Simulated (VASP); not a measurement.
Calculation: PBE GGA, VASP's PBE PAW potentials (set 64) (plane waves; VASP 6.6.1).

VASP input:

### INCAR
```
# general
SYSTEM     = Zn37O36
PREC       = Normal
ENCUT      = 400
LREAL      = Auto
LASPH      = T   # aspherical one-centre terms
ISYM       = 0
NELECT     = 659.0

# electronic loop
EDIFF      = 1E-6   # SCF stop (eV)
NELM       = 100   # most electronic steps
NELMIN     = 4
ALGO       = Fast
LMAXMIX    = 4   # l cut-off of mixed one-centre charges

# smearing
ISMEAR     = 0
SIGMA      = 0.05

# functional
GGA        = PE   # PBE

# spin
ISPIN      = 2   # spin-polarised
MAGMOM     = 73*0.0137
NUPDOWN    = 1

# output
LWAVE      = T
LCHARG     = F
LORBIT     = 11   # lm-projected

# other
LHYPERFINE = T
```

### KPOINTS
```
Automatic mesh
0
Gamma
1 1 1
0 0 0
```

File POSCAR:
```
Zn37O36
1
    4.9323206951    -8.5430314022     0.0000000000
    4.9323206951     8.5430314022     0.0000000000
    0.0000000000     0.0000000000    10.5847754187
Zn O
37 36
Direct
  0.2216809965   0.1101763006   0.2496118978
  0.1094463227   0.2212117640   0.0052946810
  0.2133147701   0.0927284001   0.7654993840
  0.0896121758   0.2117401954   0.4814152983
  0.2215764135   0.4448090910   0.2494474854
  0.1089599857   0.5574966195   0.0057869505
  0.2131290411   0.4533059496   0.7654822927
  0.1099995796   0.5561324095   0.4999862142
  0.2235816147   0.7784586927   0.2512892029
  0.1089725463   0.8845601275   0.0058835270
  0.2216894537   0.7772836430   0.7513900143
  0.1102362570   0.8876150202   0.5000218481
  0.5584709886   0.1080875103   0.2426028301
  0.4453052006   0.2210327302   0.0054541862
  0.5562116679   0.1102058929   0.7499873152
  0.4550488322   0.2106416787   0.4807288368
  0.5559750849   0.4446145071   0.2496674870
  0.4451908021   0.5571580065   0.0054071279
  0.5736238391   0.4531772080   0.7657720442
  0.4543828442   0.5770162755   0.4812566485
  0.5582878498   0.7832444636   0.2429087311
  0.4434761503   0.8881731172   0.9961295418
  0.5561184756   0.7784952187   0.7498721755
  0.4422975933   0.8876075602   0.5016803207
  0.8834336539   0.1083131317   0.2429269134
  0.7784292790   0.2230913072   0.9961453705
  0.8880878577   0.1103694122   0.7497607481
  0.7788430967   0.2240566871   0.5016829580
  0.8879486704   0.4429014819   0.2514234456
  0.7817519536   0.5574683226   0.0060536291
  0.8890225941   0.4446716982   0.7514165874
  0.7780033763   0.5556687669   0.5001155286
  0.8879713141   0.7784381148   0.2513934524
  0.7781779515   0.8884290386   0.9961872549
  0.8890559326   0.7772535948   0.7516512881
  0.7788039255   0.8876806053   0.5017499451
  0.3340589539   0.3328727049   0.6060159448
  0.2247368481   0.1162007854   0.4443977829
  0.1101794661   0.2216975463   0.1948251552
  0.2217541883   0.1099328287   0.9483846563
  0.1199547352   0.2265695467   0.6872528411
  0.2242027857   0.4420257317   0.4440067967
  0.1107555831   0.5556008300   0.1940352199
  0.2216630351   0.4447736996   0.9484119615
  0.1097077564   0.5565093301   0.6889093128
  0.2225653006   0.7780159560   0.4407601757
  0.1108309127   0.8886113144   0.1941351498
  0.2206592455   0.7768762384   0.9396934400
  0.1096766078   0.8861107483   0.6889721341
  0.5618656617   0.1045697386   0.4332192576
  0.4448170324   0.2215062809   0.1950509780
  0.5545990550   0.1119781056   0.9375296354
  0.4405096755   0.2258690713   0.6874279292
  0.5493330204   0.4411538217   0.4446313785
  0.4447214342   0.5564001167   0.1949531521
  0.5563145447   0.4446439931   0.9485399864
  0.4399062250   0.5466939172   0.6873467173
  0.5617494682   0.7898469761   0.4335407291
  0.4425357234   0.8877647269   0.1848673948
  0.5543993739   0.7753552434   0.9373862096
  0.4441580364   0.8883670792   0.6899920354
  0.8767303048   0.1047633125   0.4335440232
  0.7787990571   0.2239505596   0.1849022103
  0.8912225267   0.1121510263   0.9372903986
  0.7780764960   0.2222333986   0.6900020182
  0.8880741919   0.4437981164   0.4408796660
  0.7775520642   0.5554638730   0.1943006161
  0.8895603008   0.4459197118   0.9397398264
  0.7800935973   0.5565864040   0.6889995860
  0.8883451262   0.7775364683   0.4408084092
  0.7785519576   0.8880227966   0.1849191030
  0.8895137341   0.7768286365   0.9399165326
  0.7779148835   0.8884958217   0.6900704741
```

POTCAR, in this order: Zn O (PBE.64 set). Program: vasp_gam. Read from the step before: WAVECAR.

The resulting files:

**OUTCAR**
```
 ion  position               nearest neighbor table
   1  0.222  0.110  0.250-  47 1.98  39 1.99  51 1.99  38 2.06
   2  0.109  0.221  0.005-  64 2.00  44 2.00  40 2.00  39 2.01
   3  0.213  0.093  0.765-  40 1.94  49 1.94  53 2.12  41 2.12  37 2.66
   4  0.090  0.212  0.481-  62 1.89  42 2.02  38 2.02  41 2.19  37 2.47
   5  0.222  0.445  0.249-  43 1.98  55 1.99  39 1.99  42 2.06
   6  0.109  0.557  0.006-  43 1.99  68 2.00  48 2.00  44 2.02
   7  0.213  0.453  0.765-  44 1.94  45 1.94  57 2.12  41 2.12  37 2.66
   8  0.110  0.556  0.500-  66 2.00  46 2.00  45 2.00  42 2.04
   9  0.224  0.778  0.251-  43 2.00  47 2.00  59 2.00  46 2.01
  10  0.109  0.885  0.006-  47 1.99  72 2.00  48 2.00  40 2.02
  11  0.222  0.777  0.751-  48 1.99  45 2.00  49 2.00  61 2.01
  12  0.110  0.888  0.500-  70 2.00  46 2.00  49 2.00  38 2.04
  13  0.558  0.108  0.243-  63 1.98  59 1.98  51 2.00  50 2.02
  14  0.445  0.221  0.005-  52 2.00  56 2.00  40 2.00  51 2.01
  15  0.556  0.110  0.750-  52 1.99  61 2.00  65 2.00  53 2.08
  16  0.455  0.211  0.481-  50 1.89  38 2.02  54 2.02  53 2.20  37 2.46
  17  0.556  0.445  0.250-  67 1.98  55 1.99  51 1.99  54 2.06
  18  0.445  0.557  0.005-  60 2.00  44 2.00  56 2.00  55 2.01
  19  0.574  0.453  0.766-  56 1.94  69 1.94  53 2.12  57 2.12  37 2.65
  20  0.454  0.577  0.481-  58 1.89  42 2.02  54 2.02  57 2.20  37 2.47
  21  0.558  0.783  0.243-  71 1.98  59 1.98  55 2.00  58 2.02
  22  0.443  0.888  0.996-  48 2.00  59 2.00  60 2.01  52 2.01
  23  0.556  0.778  0.750-  60 1.98  73 2.00  61 2.00  57 2.09
  24  0.442  0.888  0.502-  46 1.98  50 1.99  61 1.99  58 1.99
  25  0.883  0.108  0.243-  63 1.98  71 1.98  39 2.00  62 2.02
  26  0.778  0.223  0.996-  68 2.00  63 2.00  52 2.01  64 2.01
  27  0.888  0.110  0.750-  64 1.99  73 2.00  65 2.00  41 2.09
  28  0.779  0.224  0.502-  66 1.98  50 1.99  65 1.99  62 1.99
  29  0.888  0.443  0.251-  43 2.00  67 2.00  63 2.00  66 2.01
  30  0.782  0.557  0.006-  67 1.99  72 2.00  68 2.00  56 2.02
  31  0.889  0.445  0.751-  68 1.99  45 2.00  69 2.00  65 2.01
  32  0.778  0.556  0.500-  70 2.00  66 2.00  69 2.00  54 2.04
  33  0.888  0.778  0.251-  47 2.00  67 2.00  71 2.00  70 2.00
  34  0.778  0.888  0.996-  72 2.00  71 2.00  64 2.01  60 2.01
  35  0.889  0.777  0.752-  72 1.99  49 2.00  69 2.00  73 2.01
  36  0.779  0.888  0.502-  70 1.98  58 1.99  62 1.99  73 1.99
  37  0.334  0.333  0.606-  53 2.02  57 2.02  41 2.02  16 2.46  20 2.47   4 2.47  19 2.65   3 2.66
                             7 2.66
  38  0.225  0.116  0.444-  16 2.02   4 2.02  12 2.04   1 2.06
...
```

File OSZICAR:
```
       N       E                     dE             d eps       ncg     rms          rms(c)
DAV:   1    -0.321736785758E+03   -0.32174E+03   -0.19646E-05  2336   0.817E-02    0.575E-03
RMM:   2    -0.321736785018E+03    0.73994E-06   -0.96669E-06  1735   0.793E-03    0.330E-03
RMM:   3    -0.321736784397E+03    0.62090E-06   -0.16148E-06  1173   0.307E-03    0.142E-03
RMM:   4    -0.321736784085E+03    0.31183E-06   -0.10266E-06  1153   0.176E-03
   1 F= -.32173678E+03 E0= -.32173678E+03  d E =-.810021E-13  mag=     1.0000
```

**OUTCAR**
```
------------------------ aborting loop because EDIFF is reached ----------------------------------------
  FORCE on cell =-STRESS in cart. coord.  units (eV):
  Direction    XX          YY          ZZ          XY          YZ          ZX
  --------------------------------------------------------------------------------------
  Total      -16.1947631    -15.6349841    -20.5144778      0.0135822     -0.0725397      0.0008462
  in kB      -29.0877566    -28.0823259    -36.8464876      0.0243953     -0.1302900      0.0015200
  external PRESSURE =     -31.3388567 kB  Pullay stress =       0.0000000 kB
  volume of cell :      892.02
      direct lattice vectors                 reciprocal lattice vectors
     4.932320695 -8.543031402  0.000000000     0.101372159 -0.058527234  0.000000000
     4.932320695  8.543031402  0.000000000     0.101372159  0.058527234  0.000000000
     0.000000000  0.000000000 10.584775419     0.000000000  0.000000000  0.094475316
 POSITION                                       TOTAL-FORCE (eV/Angst)
 -----------------------------------------------------------------------------------
      1.63683     -0.95259      2.64209        -0.006060     -0.002079      0.001365
      1.63091      0.95482      0.05604        -0.010006      0.006995      0.000938
      1.50950     -1.03017      8.10264         0.003783      0.007947      0.005196
      1.48637      1.04334      5.09567        -0.008894      0.007624      0.002910
      3.28683      1.90708      2.64035         0.001380      0.006011      0.003265
      3.28718      3.83186      0.06125        -0.000695      0.004082     -0.000313
      3.28707      2.05184      8.10246         0.003040     -0.011556      0.000992
      3.28558      3.81133      5.29224        -0.001443     -0.006188      0.008330
      4.94238      4.74033      2.65984        -0.008041      0.001664     -0.000646
      4.90042      6.62587      0.06228        -0.000806      0.000217     -0.002462
      4.92726      4.74646      7.95329         0.005694     -0.001291      0.010066
      4.92172      6.64117      5.29262         0.004043      0.002179      0.010667
      3.28768     -3.84764      2.56790        -0.000122      0.002929      0.000221
      3.28659     -1.91597      0.05773        -0.000300     -0.012629      0.000212
      3.28699     -3.81024      7.93845         0.000131      0.004317     -0.003361
      3.28340     -2.08798      5.08841         0.002469     -0.025188      0.000274
      4.93523     -0.95136      2.64267         0.007718     -0.004452      0.002001
      4.94391      0.95654      0.05723         0.010884      0.006374      0.001032
      5.06451     -1.02898      8.10553        -0.008196      0.008010     -0.001278
      5.08719      1.04766      5.09399         0.003756     -0.000459      0.004282
      6.61687      1.92181      2.57113        -0.001994     -0.002397     -0.002391
      6.56812      3.79906     10.54381         0.000657     -0.001556     -0.001872
      6.58274      1.89977      7.93723        -0.011685     -0.004099     -0.003773
      6.55952      3.80430      5.31017        -0.001826      0.000609     -0.009281
      4.89161     -6.62188      2.57133        -0.000267     -0.002093     -0.002713
      4.93982     -4.74427     10.54398        -0.002795     -0.002653     -0.002952
      4.92471     -6.64407      7.93605         0.011046     -0.001814      0.000379
      4.94662     -4.73956      5.31020         0.002097      0.002922     -0.009193
      6.56418     -3.80205      2.66126         0.005413     -0.000573     -0.002314
      6.60546     -1.91606      0.06408         0.002907     -0.002992     -0.005941
      6.57821     -3.79610      7.95358        -0.002467      0.000011      0.007760
      6.57810     -1.89941      5.29361        -0.006073      0.000883      0.009631
      8.21927     -0.93575      2.66094        -0.002744     -0.005680     -0.004295
      8.22024      0.94188     10.54442        -0.000761      0.002816     -0.004301
      8.21877     -0.95513      7.95606        -0.000193      0.002992      0.007820
      8.21964      0.93014      5.31091        -0.001093     -0.002044     -0.008593
      3.28952     -0.01013      6.41454         0.001516      0.011609      0.000262
      1.68161     -0.92723      4.70385        -0.000337      0.000222      0.005348
      1.63692      0.95270      2.06218         0.003341     -0.004659      0.006053
      1.63599     -0.95529     10.03844        -0.000544     -0.002425     -0.005110
      1.70917      0.91081      7.27442         0.001081     -0.003710     -0.003963
      3.28605      1.86087      4.69971        -0.000010      0.000051      0.006955
      3.28668      3.80033      2.05382        -0.000891      0.002713      0.004356
      3.28708      1.90604     10.03873         0.000818      0.002353     -0.004908
      3.28600      3.81704      7.29195         0.004548     -0.000603      0.002350
      4.93519      4.74523      4.66535        -0.006587      0.006481     -0.002438
      4.92957      6.64460      2.05488        -0.001835     -0.000474      0.003471
      4.92016      4.75178      9.94644        -0.003962      0.001515      0.001976
      4.91154      6.63310      7.29262         0.005340      0.001333     -0.000292
      3.28707     -3.90669      4.58553        -0.001552      0.021509      0.002417
      3.28652     -1.90775      2.06457         0.001637      0.004609      0.001349
      3.28777     -3.78132      9.92354        -0.000541      0.000697     -0.005861
      3.28679     -1.83368      7.27627        -0.000898     -0.001502      0.000137
      4.88540     -0.92418      4.70632         0.004036     -0.001058      0.002732
      4.93785      0.95407      2.06354        -0.002652     -0.006278      0.004012
      4.93705     -0.95401     10.04008         0.003471     -0.003057      0.000564
      4.86623      0.91229      7.27541        -0.000212     -0.000920     -0.001475
      6.66651      1.94864      4.58893        -0.002930     -0.000974     -0.005581
      6.56147      3.80361      1.95678        -0.009641      0.003795      0.003478
      6.55878      1.88763      9.92202         0.001584     -0.000817     -0.005525
      6.57244      3.79489      7.30341         0.000357      0.004189     -0.005779
      4.84104     -6.59494      4.58897         0.002826     -0.005977     -0.002491
      4.94588     -4.74009      1.95715         0.008715      0.006837      0.001967
      4.94896     -6.65563      9.92101        -0.003021      0.000618     -0.004543
      4.93385     -4.74859      7.30352        -0.003447      0.003302     -0.006324
      6.56922     -3.79546      4.66661         0.007478      0.002297     -0.005733
      6.57486     -1.89731      2.05663         0.003206     -0.003095      0.001606
      6.58702     -3.79004      9.94694         0.001197      0.001437      0.001955
      6.59293     -1.90943      7.29291        -0.006575      0.003663      0.004509
      8.21666     -0.94664      4.66586         0.004112     -0.009325     -0.003403
      8.22008      0.93521      1.95733        -0.000894     -0.010356      0.004039
      8.21893     -0.96267      9.94881         0.000156     -0.002711      0.000308
      8.21927      0.94470      7.30424         0.002552     -0.000125     -0.008080
 -----------------------------------------------------------------------------------
    total drift:                                0.017745      0.007538      0.002047
  FREE ENERGIE OF THE ION-ELECTRON SYSTEM (eV)
  ---------------------------------------------------
  free  energy   TOTEN  =      -321.7367840855 eV

  energy  without entropy=     -321.7367840855  energy(sigma->0) =     -321.73678409

 total charge

# of ion       s       p       d       tot
------------------------------------------
    1        0.445   0.451   9.889  10.786
    2        0.443   0.452   9.891  10.787
    3        0.461   0.449   9.882  10.792
    4        0.471   0.470   9.884  10.825
    5        0.446   0.452   9.889  10.787
    6        0.446   0.455   9.890  10.791
    7        0.461   0.449   9.883  10.793
    8        0.442   0.445   9.888  10.775
    9        0.444   0.456   9.892  10.792
   10        0.446   0.455   9.890  10.791
   11        0.446   0.458   9.892  10.796
...
```
(Selected blocks of OUTCAR.)

At this cut-off the stress carries a Pulay error, which pulls relaxed volumes low. The cell is charged, with a uniform compensating background.  The supercell is sampled at Γ alone, which is coarse: total energies, pressure and levels can be off, energies of defects by several tenths of an eV.

The cell is a supercell with a defect, built from ZnO (wurtzite): Zn_i, charge +1.
